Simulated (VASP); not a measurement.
Calculation: PBE GGA, VASP's PBE PAW potentials (set 64) (plane waves; VASP 6.6.1).

Input for VASP

**INCAR**
```
ALGO  =  Normal
DIPOL  =  0.5 0.5 0.5
EDIFF  =  1E-6
ENCUT  =  450
GGA  =  PE
IDIPOL  =  3
ISMEAR  =  0
LASPH  =  T
LCHARG  =  F
LDIPOL  =  T
LMAXMIX  =  4
LORBIT  =  11
LREAL  =  F
LVHAR  =  T
LWAVE  =  F
NELM  =  100
NELMIN  =  4
PREC  =  Normal
SIGMA  =  0.05
SYSTEM  =  PbF2(111) slab
```

### POSCAR
```
PbF2(111) slab
1.0
  4.2392295280   0.0000000000   0.0000000000
 -2.1196147640   3.6712804381   0.0000000000
  0.0000000000   0.0000000000  32.4459173084
F Pb
10 5
Cart
  0.0000000000   0.0000000000   8.5772204282
  2.1196168836   1.2237589223  11.7792652729
 -0.0000021196   2.4475215158  10.2166185172
 -0.0000021196   2.4475215158  15.3545154106
  0.0000000000   0.0000000000  13.5756955796
  0.0000000000   0.0000000000  18.8702217288
  2.1196168836   1.2237589223  17.0914018978
  2.1196168836   1.2237589223  22.2292987912
 -0.0000021196   2.4475215158  20.6666520355
  0.0000000000   0.0000000000  23.8686968802
  2.1196168836   1.2237589223   9.2901162603
 -0.0000021196   2.4475215158  12.7162377850
  0.0000000000   0.0000000000  16.2229586542
  2.1196168836   1.2237589223  19.7296795234
 -0.0000021196   2.4475215158  23.1558010481
```

File KPOINTS:
```
Automatic mesh
0
Gamma
6 6 1
0 0 0
```

POTCAR, in this order: F Pb_d (PBE.64 set). Program: vasp_std. Read from the step before: WAVECAR.

The run wrote:

**OSZICAR**
```
       N       E                     dE             d eps       ncg     rms          rms(c)
DAV:   1    -0.714097709279E+02   -0.71410E+02   -0.10513E-05  1476   0.611E-02    0.345E-03
DAV:   2    -0.714097711630E+02   -0.23512E-06   -0.11018E-05  1436   0.248E-02    0.255E-03
DAV:   3    -0.714097708746E+02    0.28846E-06   -0.85571E-07   924   0.146E-02    0.125E-03
DAV:   4    -0.714097708738E+02    0.83128E-09   -0.76982E-07   768   0.627E-03
   1 F= -.71409771E+02 E0= -.71409771E+02  d E =-.370178E-19
```

### OUTCAR
```
------------------------ aborting loop because EDIFF is reached ----------------------------------------
  FORCE on cell =-STRESS in cart. coord.  units (eV):
  Direction    XX          YY          ZZ          XY          YZ          ZX
  --------------------------------------------------------------------------------------
  Total       -4.5837311     -4.5837311     -3.6949068      0.0000000      0.0000000      0.0000000
  in kB      -14.5433739    -14.5433737    -11.7232902      0.0000000      0.0000000      0.0000000
  external PRESSURE =     -13.6033459 kB  Pullay stress =       0.0000000 kB
  volume of cell :      504.97
      direct lattice vectors                 reciprocal lattice vectors
     4.239229528  0.000000000  0.000000000     0.235891922  0.136192265  0.000000000
    -2.119614764  3.671280438  0.000000000     0.000000000  0.272384531  0.000000000
     0.000000000  0.000000000 32.445917308     0.000000000  0.000000000  0.030820519
 POSITION                                       TOTAL-FORCE (eV/Angst)
 -----------------------------------------------------------------------------------
      0.00000      0.00000      8.57722        -0.000000      0.000000      0.013121
      2.11962      1.22376     11.77927         0.000000     -0.000000      0.003381
     -0.00000      2.44752     10.21662        -0.000000      0.000000      0.007674
     -0.00000      2.44752     15.35452         0.000000      0.000000      0.012703
      0.00000      0.00000     13.57570         0.000000     -0.000000      0.011867
      0.00000      0.00000     18.87022        -0.000000      0.000000     -0.011867
      2.11962      1.22376     17.09140         0.000000     -0.000000     -0.012703
      2.11962      1.22376     22.22930         0.000000      0.000000     -0.007674
     -0.00000      2.44752     20.66665        -0.000000      0.000000     -0.003381
      0.00000      0.00000     23.86870         0.000000     -0.000000     -0.013121
      2.11962      1.22376      9.29012        -0.000000     -0.000000      0.012654
     -0.00000      2.44752     12.71624         0.000000     -0.000000     -0.005218
      0.00000      0.00000     16.22296         0.000000      0.000000      0.000000
      2.11962      1.22376     19.72968        -0.000000      0.000000      0.005218
     -0.00000      2.44752     23.15580         0.000000      0.000000     -0.012654
 -----------------------------------------------------------------------------------
    total drift:                                0.000000     -0.000000      0.000000
  FREE ENERGIE OF THE ION-ELECTRON SYSTEM (eV)
  ---------------------------------------------------
  free  energy   TOTEN  =       -71.4097708738 eV

  energy  without entropy=      -71.4097708738  energy(sigma->0) =      -71.40977087

 total charge

# of ion       s       p       d       tot
------------------------------------------
    1        1.754   4.315   0.000   6.070
    2        1.755   4.325   0.000   6.079
    3        1.755   4.327   0.000   6.082
    4        1.754   4.324   0.000   6.078
    5        1.755   4.322   0.000   6.077
    6        1.755   4.322   0.000   6.077
    7        1.754   4.324   0.000   6.078
    8        1.755   4.327   0.000   6.082
    9        1.755   4.325   0.000   6.079
   10        1.754   4.315   0.000   6.070
   11        1.535   0.283   9.861  11.678
   12        1.550   0.275   9.862  11.687
   13        1.550   0.269   9.860  11.679
   14        1.550   0.275   9.862  11.687
   15        1.535   0.283   9.861  11.678
--------------------------------------------------
tot         25.265  44.611  49.305 119.181
```
(Selected blocks of OUTCAR.)

At this cut-off the stress carries a Pulay error, which pulls relaxed volumes low.

The cell is a thin slab with vacuum, built from PbF2 (fluorite, the β form): (111) face.
